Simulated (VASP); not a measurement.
These are PW91 GGA, VASP's PBE PAW potentials (set 64) (plane waves; VASP) values and carry that method's errors.

VASP input:

### INCAR
```
ALGO=Normal
EDIFF=1E-7
ENCUT=520
GGA=91
ICHARG=11
ISMEAR=0
LASPH=.True.
LCHARG=.False.
LORBIT=11
LREAL=.False.
LWAVE=.False.
NELM=100
PREC=Accurate
SIGMA=0.05
SYSTEM=LiF
```

File POSCAR:
```
LiF
2.0275820
  0.0000000000   0.9999999810   0.9999999810
  0.9999999810   0.0000000000   0.9999999810
  0.9999999810   0.9999999810   0.0000000000
Li F
1 1
Direct
  0.0000000000   0.0000000000   0.0000000000
  0.5000000000   0.5000000000   0.5000000000
```

File KPOINTS:
```
k-points along high-symmetry lines
15
Line-mode
Reciprocal
  0.000000   0.000000   0.000000 ! GAMMA
  0.500000   0.000000   0.500000 ! X

  0.500000   0.000000   0.500000 ! X
  0.625000   0.250000   0.625000 ! U

  0.375000   0.375000   0.750000 ! K
  0.000000   0.000000   0.000000 ! GAMMA

  0.000000   0.000000   0.000000 ! GAMMA
  0.500000   0.500000   0.500000 ! L

  0.500000   0.500000   0.500000 ! L
  0.500000   0.250000   0.750000 ! W

  0.500000   0.250000   0.750000 ! W
  0.500000   0.000000   0.500000 ! X
```

POTCAR, in this order: Li_sv F (PBE.64 set). Program: vasp_std. Read from the step before: CHGCAR.

The run wrote:

**OSZICAR**
```
       N       E                     dE             d eps       ncg     rms          rms(c)
DAV:   1     0.299845892540E+02    0.29985E+02   -0.57188E+03  1748   0.114E+03
DAV:   2    -0.859413300006E+01   -0.38579E+02   -0.37650E+02  1800   0.196E+02
DAV:   3    -0.947431650931E+01   -0.88018E+00   -0.87886E+00  2223   0.288E+01
DAV:   4    -0.948051157335E+01   -0.61951E-02   -0.61939E-02  2044   0.225E+00
DAV:   5    -0.948055449737E+01   -0.42924E-04   -0.42923E-04  2208   0.122E-01
DAV:   6    -0.948055455922E+01   -0.61847E-07   -0.61869E-07  2117   0.532E-03
   1 F= -.94805546E+01 E0= -.94805546E+01  d E =-.187459E-30
```

File OUTCAR:
```
 val. band max:       -1.2304912372   @ k =   0.0536   0.0536   0.1071

 cond. band min:       7.7164619335   @ k =   0.0000   0.0000   0.0000



 k-point     1 :       0.0000    0.0000    0.0000
  band No.  band energies     occupation
      1     -42.2577      2.00000
      2     -21.0838      2.00000
      3      -1.2314      2.00000
      4      -1.2314      2.00000
      5      -1.2314      2.00000
      6       7.7165      0.00000
      7      22.6246      0.00000
      8      22.6256      0.00000
      9      22.6516      0.00000

 k-point     2 :       0.0357    0.0000    0.0357
  band No.  band energies     occupation
      1     -42.2567      2.00000
      2     -21.0768      2.00000
      3      -1.2648      2.00000
      4      -1.2439      2.00000
      5      -1.2439      2.00000
      6       7.7715      0.00000
      7      21.9381      0.00000
      8      21.9501      0.00000
      9      22.4414      0.00000

 k-point     3 :       0.0714    0.0000    0.0714
  band No.  band energies     occupation
      1     -42.2541      2.00000
      2     -21.0566      2.00000
      3      -1.3636      2.00000
      4      -1.2810      2.00000
      5      -1.2810      2.00000
      6       7.9309      0.00000
      7      21.2450      0.00000
      8      21.2651      0.00000
      9      21.7406      0.00000

 k-point     4 :       0.1071    0.0000    0.1071
  band No.  band energies     occupation
      1     -42.2499      2.00000
      2     -21.0240      2.00000
      3      -1.5242      2.00000
      4      -1.3404      2.00000
      5      -1.3404      2.00000
      6       8.1897      0.00000
      7      20.6213      0.00000
      8      20.6567      0.00000
      9      20.6648      0.00000

 k-point     5 :       0.1429    0.0000    0.1429
  band No.  band energies     occupation
      1     -42.2445      2.00000
      2     -20.9797      2.00000
      3      -1.7405      2.00000
      4      -1.4190      2.00000
...
```

The density is held fixed in this step, so its total energy and stress have no physical meaning.

The compound is LiF in the rock salt structure. It was relaxed first.
